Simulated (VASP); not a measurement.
## TlBr (CsCl type): computed properties

All values below come from r2SCAN meta-GGA, VASP's PBE PAW potentials (set 64) (plane waves; VASP).

```json
{
 "space_group": "Pm-3m (221)",
 "cell": "a = 3.9921 Å, b = 3.9921 Å, c = 3.9921 Å, α = 90.00°, β = 90.00°, γ = 90.00°",
 "volume_per_atom": "31.81 Å³/atom",
 "band gap (over mesh and band path)": "2.33 eV",
 "smallest direct gap (over mesh and band path)": "2.33 eV",
 "band_edge_character": "direct, X to X",
 "density": "7.42 g/cm³"
}
```

```cif
data_BrTl
_chemical_formula_sum 'Tl1 Br1'
_space_group_name_H-M_alt 'Pm-3m'
_space_group_IT_number 221
_space_group_name_Hall '-P 4 2 3'
_cell_length_a 3.99212
_cell_length_b 3.99212
_cell_length_c 3.99212
_cell_angle_alpha 90.000
_cell_angle_beta 90.000
_cell_angle_gamma 90.000
loop_
_atom_site_label
_atom_site_type_symbol
_atom_site_symmetry_multiplicity
_atom_site_Wyckoff_symbol
_atom_site_fract_x
_atom_site_fract_y
_atom_site_fract_z
_atom_site_occupancy
Tl1 Tl 1 a 0.00000 0.00000 0.00000 1
Br1 Br 1 b 0.50000 0.50000 0.50000 1
```

Unless said otherwise, spin-orbit coupling is left out, though it shifts the bands of the heavy elements here.

The compound is TlBr in the CsCl type structure. It was relaxed first. Symmetry was kept, so distortions that lower it aren't found.
